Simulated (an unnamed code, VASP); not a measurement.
# Two plane-wave programs on BiBF2

```xyz
4
Lattice="3.8670 0.0000 0.0000 -1.9335 3.3489 0.0000 0.0000 0.0000 32.0000" Properties=species:S:1:pos:R:3 pbc="T T T"
B     0.0000    2.2326   16.3337
Bi    1.9335    1.1163   15.6667
F     0.0000    2.2326   17.7103
F     1.9335    1.1163   13.6493
```

Alike in both runs: task single point; functional PBE; dispersion D3(BJ); k mesh 12 × 12 × 1; occupations gaussian, width 0.01 eV; no spin polarisation.

|  | VASP | unnamed code |
| --- | --- | --- |
| version | VASP 6.6.1 | unnamed code |
| potentials or method | VASP PAW PBE potentials, release 64 (B, Bi_d, F) | scalar-relativistic, plane waves, PAW |
| plane-wave cutoff (eV) | 520 | 420 |
| valence electrons in the cell | 32 | 32 |

|  | VASP | unnamed code | unnamed code less VASP |
| --- | --- | --- | --- |
| gap on the k mesh at the Fermi level (eV) | 0.40 | 0.40 | +0.002 |
| least direct gap on the mesh (eV) | 0.40 | 0.40 | +0.002 |
| rms of the force components (eV/Å) | 0.247 | 0.188 | -0.0593 |

Atom by atom the forces differ by 0.108 eV/Å (rms over components). The functional is the same, so the differences come from potentials, cutoffs and numerics.

Caveats: spin-orbit coupling is left out, which as a rule narrows the gap of such compounds by several tenths of an eV. Expect the measured gap to be larger: semilocal functionals such as PBE lack the derivative discontinuity.

Cost of the runs:

|  | VASP | unnamed code |
| --- | --- | --- |
| wall time | not given | 22 s |
| run on | 1 core | 1 thread |
| processor | AMD EPYC 7R43 (Zen 3) | Arm Neoverse V1 |
| launch command | `mpirun -np 1 vasp_std > vasp.out` | `dft run input.yaml --threads 1 --pin off --max-ram 3072MiB --backend cpu --events-out ev --progress --plain --runs-dir out` |

Each run was timed once on a shared host, so it is rough. A time includes anything else that the run computed. The unnamed code was a development build.
